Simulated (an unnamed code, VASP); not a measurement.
## One calculation of Pt2Rh, two programs

Contents of INCAR:

```
PREC = Accurate ; ENCUT = 520
EDIFF = 1E-7 ; ISMEAR = -1
SIGMA = 0.1 ; LREAL = False
LASPH = True ; NELM = 60
ALGO = Fast ; ISIF = 2
LWAVE = False ; LCHARG = False
GGA = PE ; NBANDS = 44
```

The input KPOINTS:

```
regular mesh
0
Gamma
  4 4 5
```

The input POSCAR:

```
Pt2Rh
1.0
    5.2009930000      0.0000000000      0.0000000000
    0.0000000000      5.2009930000      0.0000000000
    0.0000000000      0.0000000000      3.6465020000
Rh Pt
2 4
Direct
    0.0000000000      0.0000000000      0.0000000000
    0.5000000000      0.5000000000      0.5000000000
    0.3077000000      0.3077000000      0.0000000000
    0.1923000000      0.8077000000      0.5000000000
    0.6923000000      0.6923000000      0.0000000000
    0.8077000000      0.1923000000      0.5000000000
```

Input for the unnamed code:

```yaml
crystal:
  lattice:
    - [5.200993, 0.0, 0.0]
    - [0.0, 5.200993, 0.0]
    - [0.0, 0.0, 3.646502]
  atoms:
    - { symbol: Rh, position: [0.0, 0.0, 0.0] }
    - { symbol: Rh, position: [0.5, 0.5, 0.5] }
    - { symbol: Pt, position: [0.3077, 0.3077, 0.0] }
    - { symbol: Pt, position: [0.1923, 0.8077, 0.5] }
    - { symbol: Pt, position: [0.6923, 0.6923, 0.0] }
    - { symbol: Pt, position: [0.8077, 0.1923, 0.5] }
  symmetry: { tolerance: 0.0003 }
kpoints:
  mp_grid: { grid: [4, 4, 5], shift: [0, 0, 0] }
magnetization:
  spin_polarized: false
scf:
  occupations: { method: fermi_dirac }
hamiltonian:
  pseudopotentials: { kind: paw }
  xc: pbe
basis:
  ecutwfc: 420
output:
  forces: true
  stress: true
  eigenvalues: true
```

The cell was built by a generator and needn't be a form met in nature.

Alike in both runs: task single point; functional PBE; k mesh 4 × 4 × 5; no spin polarisation.

|  | VASP | unnamed code |
| --- | --- | --- |
| version | VASP 6.6.1 | unnamed code |
| potentials or method | VASP PAW PBE potentials, release 64 (Rh_pv, Pt) | PAW plane waves |
| plane-wave cutoff (eV) | 520 | 420 |
| occupations | fermi-dirac, width 0.1 eV | fermi-dirac |
| valence electrons in the cell | 70 | 106 |

```csv
,VASP,unnamed code,unnamed code less VASP
gap on the k mesh at the Fermi level (eV),none,none,-
rms of the force components (eV/Å),0.415,0.422,+0.0075
```

Atom by atom the forces differ by 0.008 eV/Å (rms over components). A gap of «none» marks a metal or a gap that the smearing closes. The two sets of potentials don't hold the same shells in valence.

 Spin-orbit coupling is left out, which matters for the levels of Pt.

How long it took:

- unnamed code: 6 s of wall time on 1 thread of an Arm Neoverse V1, started by `dft run input.yaml --threads 1 --pin off --max-ram 2560MiB --backend cpu --events-out ev --progress --plain --runs-dir out`.

Each run was timed once on a host shared with other jobs, which can slow it. A run may also have computed things that aren't shown. The unnamed code was a development build. These times show the scale of the cost.
